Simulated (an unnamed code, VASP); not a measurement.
## Te2Pd in two plane-wave programs

Wanted: the spread between two codes on one cell, functional and k mesh. The cell is taken from a series of runs on this material, whose earlier steps may have relaxed, scaled, displaced or heated it; both programs get it as it stands.

Calculated with the unnamed code; plane waves, with VASP 6.6.1 beside it; LDA.

### Step 1. Starting point

The cell holds 3 atoms: 1 Pd and 2 Te. Its edges and angles: a = 3.938 Å, b = 3.938 Å, c = 31.000 Å, α = 90.0°, β = 90.0°, γ = 120.0°. Vacuum lies along c.

Structure file:

```cif
data_structure
_symmetry_space_group_name_H-M 'P 1'
_symmetry_Int_Tables_number 1
_cell_length_a 3.9379
_cell_length_b 3.9379
_cell_length_c 31.0000
_cell_angle_alpha 90.000
_cell_angle_beta 90.000
_cell_angle_gamma 120.000
_cell_volume 416.31
loop_
_atom_site_label
_atom_site_type_symbol
_atom_site_fract_x
_atom_site_fract_y
_atom_site_fract_z
_atom_site_occupancy
Pd1 Pd 0.33333 0.66667 0.32258 1
Te2 Te 0.66667 0.33333 0.36876 1
Te3 Te 0.66667 0.33333 0.27640 1
```

### Step 2. The unnamed code: zone-centre phonons, LDA

The unnamed code runs on its PAW soft_1 files.

Second derivatives magnify differences that forces hide, and they need a tight electronic threshold.

Contents of input.yaml:

```yaml
crystal:
  lattice:
    - [3.9378981976, 0.0, 0.0]
    - [-1.9689490988, 3.4103198766, 0.0]
    - [0.0, 0.0, 31.0]
  atoms:
    - { symbol: Pd, position: [0.3333333333, 0.6666666667, 0.3225806452] }
    - { symbol: Te, position: [0.6666666667, 0.3333333333, 0.3687613982] }
    - { symbol: Te, position: [0.6666666667, 0.3333333333, 0.2763998922] }
  periodic: [true, true, false]
kpoints:
  mp_grid: { grid: [15, 15, 1] }
hamiltonian:
  xc: lda
  pseudopotentials: { kind: paw, paw: { folder: soft_1 }, xc_functional: pbe }
scf:
  occupations: { method: methfessel_paxton, width: 0.2 }
output:
  eigenvalues: true
phonons:
  method: dfpt
```

The run is started by

```sh
$ dft run input.yaml --threads 4 --pin off --max-ram 16384MiB --backend cpu --events-out ev --progress --plain --runs-dir out
```

Numbers of over 12 decimals in the logs are rounded to 6 here.

Log:

```text
Warning: crystal.symmetry: narrowed to the stabiliser of the run's FFT grids — unitary ops 12 → 6. A phonons.method: dfpt run fills in the rows of the dynamical matrix that it does not solve by its symmetry operations, which is exact only for operations that map its FFT grids onto themselves: filled in by any other, the frequencies could depend on the order in which like atoms are typed, or, by more than the grids' own error, on where the crystal sits among the grids' points. Excluded: 6 operations. The run can therefore solve more perturbations, solve them on more k-points, or both, and cost more. [rest of the remark cut]
Engine: dft, aarch64-unknown-linux-gnu
Pseudopotentials: kind: paw
Pseudopotential: Pd, paw, valence charge 18, recommended cutoff 420 eV (normal), soft_1/Pd.paw
Pseudopotential: Te, paw, valence charge 16, recommended cutoff 420 eV (normal), soft_1/Te.paw
Functional definition: SPW92
  exchange = slater_x
  correlation = pw_c
Crystal: 3 atoms, lattice volume = 416.314 Å³
Basis set: ecut = 420 eV, 8251 PW (Γ), exchange–correlation on 54×54×432 points (8 copies of the dense FFT grid, shifted against one another)
Bands: 30, of which v1, the nominal top of the filled ones, is band 25 counted from 1 (24 counted from 0)
Symmetry: 12 space group operations
k-points: 64 of 225 (irreducible under 2 space group operations, time reversal used)
Non-local potential: Pd, projectors of the file, l = 0: 2, l = 1: 2, l = 2: 2, l = 3: 1
Non-local potential: Te, projectors of the file, l = 0: 2, l = 1: 2, l = 2: 2, l = 3: 1
PAW form: soft (Blöchl's): semilocal exchange-correlation on the pseudo side does not see the compensation charge
PAW frozen core: Pd, regenerated for the run's functional, and the local potential with it (the file was generated under x = pbe(κ = 0.804, μ = 0.219515), c = pbe(β = 0.066725))
PAW frozen core: Te, regenerated for the run's functional, and the local potential with it (the file was generated under x = pbe(κ = 0.804, μ = 0.219515), c = pbe(β = 0.066725))
PAW one-centre angular grid: Pd, 590 points (default); XC on 64 Gauss nodes
PAW one-centre angular grid: Te, 590 points (default); XC on 64 Gauss nodes
Initial density: superposition of atomic densities (neutral atoms: chi_scale 0, normalization atom)
Initial wavefunctions: pseudopotential atomic-orbital guess
Functional: x = slater, c = lda
SCF iter   1: F=—  HF=-20502.038377 eV  |F-HF|=—  |Δ(HF+E_count)|=         —  Δρ=5.77e-2  dr2=2.11e1  ethr=3.10e-3  ⟨swp⟩=16.6  Hψ=14187  notcnv=0
preconditioner: auto → LDOS  [metal: Δε(μ)=0.044 eV  Ē_g=7.770 eV  σ=0.200 eV  W_gap=0.18  n_scr=48 (ndim 8)  ℏωp=8.5 eV  f_vac=0.773  D(μ)=2.50/eV (n_scr^D=10)  β→1.0]
SCF iter   2: F=—  HF=-20499.699778 eV  |F-HF|=—  |Δ(HF+E_count)|=    2.34e0  S|Δr|=    0.00e0  Δρ=1.88e-2  dr2=1.22e0  ethr=3.10e-3  ⟨swp⟩=4.0  Hψ=5528  notcnv=0  defer=2
SCF iter   3: F=—  HF=-20499.361265 eV  |F-HF|=—  |Δ(HF+E_count)|=   3.39e-1  S|Δr|=    0.00e0  Δρ=1.14e-2  dr2=5.23e-1  ethr=2.44e-3  ⟨swp⟩=4.0  Hψ=5286  notcnv=0
SCF iter   4: F=—  HF=-20499.258340 eV  |F-HF|=—  |Δ(HF+E_count)|=   1.03e-1  S|Δr|=    0.00e0  Δρ=4.42e-3  dr2=8.38e-2  ethr=1.05e-3  ⟨swp⟩=3.2  Hψ=4368  notcnv=0
SCF iter   5: F=—  HF=-20499.242605 eV  |F-HF|=—  |Δ(HF+E_count)|=   1.57e-2  S|Δr|=    0.00e0  Δρ=1.01e-3  dr2=5.66e-3  ethr=1.68e-4  ⟨swp⟩=2.6  Hψ=3651  notcnv=0
SCF iter   6: F=—  HF=-20499.241894 eV  |F-HF|=—  |Δ(HF+E_count)|=   7.11e-4  S|Δr|=    0.00e0  Δρ=3.42e-4  dr2=6.95e-4  ethr=1.13e-5  ⟨swp⟩=2.0  Hψ=2820  notcnv=0
SCF iter   7: F=—  HF=-20499.241775 eV  |F-HF|=—  |Δ(HF+E_count)|=   1.19e-4  S|Δr|=    0.00e0  Δρ=3.73e-5  dr2=1.03e-5  ethr=1.39e-6  ⟨swp⟩=3.4  Hψ=3808  notcnv=0
SCF iter   8: F=—  HF=-20499.241796 eV  |F-HF|=—  |Δ(HF+E_count)|=   2.15e-5  S|Δr|=    0.00e0  Δρ=1.20e-5  dr2=7.66e-7  ethr=2.07e-8  ⟨swp⟩=3.3  Hψ=3929  notcnv=0
SCF iter   9: F=—  HF=-20499.241870 eV  |F-HF|=—  |Δ(HF+E_count)|=   7.38e-5  S|Δr|=    0.00e0  Δρ=1.91e-6  dr2=1.98e-8  ethr=1.53e-9  ⟨swp⟩=3.7  Hψ=4243  notcnv=0
SCF iter  10: F=—  HF=-20499.241870 eV  |F-HF|=—  |Δ(HF+E_count)|=   1.31e-8  S|Δr|=    0.00e0  Δρ=4.96e-7  dr2=2.13e-9  ethr=3.95e-11  ⟨swp⟩=3.0  Hψ=3981  notcnv=0
SCF iter  11: F=—  HF=-20499.241870 eV  |F-HF|=—  |Δ(HF+E_count)|=   1.57e-8  S|Δr|=    0.00e0  Δρ=2.66e-7  dr2=3.76e-10  ethr=4.26e-12  ⟨swp⟩=3.0  Hψ=3987  notcnv=0
SCF iter  12: F=—  HF=-20499.241870 eV  |F-HF|=—  |Δ(HF+E_count)|=   1.69e-9  S|Δr|=    0.00e0  Δρ=5.04e-8  dr2=1.19e-11  ethr=1.00e-12  ⟨swp⟩=2.7  Hψ=3373  notcnv=0
SCF iter  13: F=-20499.241870 eV  HF=-20499.241870 eV  |F-HF|=2.91e-11  |Δ(HF+E_count)|=  1.09e-10  S|Δr|=    0.00e0  Δρ=5.89e-9  dr2=1.32e-13  ethr=1.00e-12  ⟨swp⟩=15.0  Hψ=13918  notcnv=0
SCF 1 converged in 13 iterations: F = -20499.241870 eV  dr2 = 1.32e-13
  greatest PAW one-centre occupation: 0.999 electrons in one spin orbital (limit 2), on the Te atom at site 1 (counted from 0), in its partial waves of l = 2
DFPT response loops at Γ: preconditioner auto → none (partly filled bands, converged f_vac=0.776); β = 0.50; Broyden in place of MSR1
SCF converged after 13 iterations
Stability not checked: this state was not tested for a lower state beside it, because cold or Methfessel-Paxton smearing, or corrected tetrahedra, fill the levels in a way that the test cannot read (fill_not_monotonic; see scf.lower_state_search)
Free energy (F): -20499.241870 eV
Harris-Foulkes:  -20499.241870 eV  (|F-HF|=2.91e-11)
Internal energy: -20499.243545 eV  (E = F + TS)
E sigma→0 (E₀):  -20499.242289 eV
Entropy (-TS):   0.001675 eV (0.558 meV/atom)
Fermi energy:    -4.126245 eV
--- Per-component energies (eV) ---
  E_band       = -1543.228022
  E_kinetic    = 796.525874
  E_local      = -112106.252191  (includes V_loc(G=0)·N_el)
  E_nonlocal   = 518.438826
  E_hartree    = 55426.044811
  E_xc         = -381.974818
  E_vxc        = -380.363863  (∫ρ·V_xc dr)
  E_paw        = -12719.685864  (= ΣΔE_a)
  E_vpaw       = -1223.666649  (= ΣTr[D̂ρ^β])
  E_aug_tail   = 0.000335  (compensation charges beyond the density's cutoff)
  E_ewald      = 47965.621464
  E_core_change = 2.038019  (= ΣΔE_core)
  E_smearing   = 0.001675  (= −TS)
  E_closure    = -0.000000  (closes the sum)
  Σ components = -20499.241870   (vs F -20499.241870, Δ=0.00e0)
--- Band table (eV; the first three rows and the last of 64) ---
  k-point 0: bands = [... 21 lower, -6.5651, -4.7772, -3.5385, -3.5385, -3.2465, -3.2465, -1.3485 (-1.3485°), -0.5876, ... 1 higher]
  k-point 1: bands = [... 21 lower, -6.5929, -4.7274, -3.8754, -3.6633, -3.4838, -3.2354, -1.0299 (-1.0299°), -0.5284, ... 1 higher]
  k-point 2: bands = [... 21 lower, -6.6863, -4.6514, -4.5331, -3.9915, -3.9624, -3.2054, -0.5519 (-0.5523°), -0.2923, ... 1 higher]
  k-point 63: bands = [... 21 lower, -7.6053, -6.8004, -6.3675, -5.8285, -3.9597, -2.8641, -0.2678, 1.3278, ... 1 higher]
  ° read free of the cell's end (the report's vacuum.weakly_bound_levels)
--- Phonons (Γ-DFPT): 6 representative perturbations + reference, on 64 of 225 k-points (Σ response iterations 28) ---
  ASR residual: 3.241e-5 → 0.000e0 eV/Å²; symmetrization residual: 4.335e-5 eV/Å²
  The last average, over the group as it would stand without the narrowing to the FFT grids, took up to 1.111e-5 eV/Å² of the zone centre's force constants
  ASR residual per site (eV/Å²): 3.24e-5 2.93e-5 1.26e-5
  Γ frequencies (cm⁻¹): 0.00 0.00 0.00 94.82 94.82 136.61 156.39 156.39 169.78
  non-analytic LO–TO correction: not included (Born effective charges unavailable; polar crystals: no LO–TO splitting at Γ)
```

Elapsed: 3.8 min, on 4 threads of Arm Neoverse V1, shared host; peak memory 2.4 GiB.

The column dr2 measures how far the density is from self-consistency, as an energy; F and HF (Harris–Foulkes) agree once it is small.

(Part 1 of 2 ends here.)

[Lines on the potential files, build, host, timing and source positions are cut from VASP's logs without a mark.]

[Logs are printed without paths, hosts, clocks, repeated set-up lines and the standing remarks that a program may print on its own settings, such as how far it seeks lower states.]

[Hosts, paths, dates, database ids (printed as entryN), source tags and the programs' standing remarks are cut or masked in the printed files.]

[VASP runs that did not converge can be left out without a line of their own.]
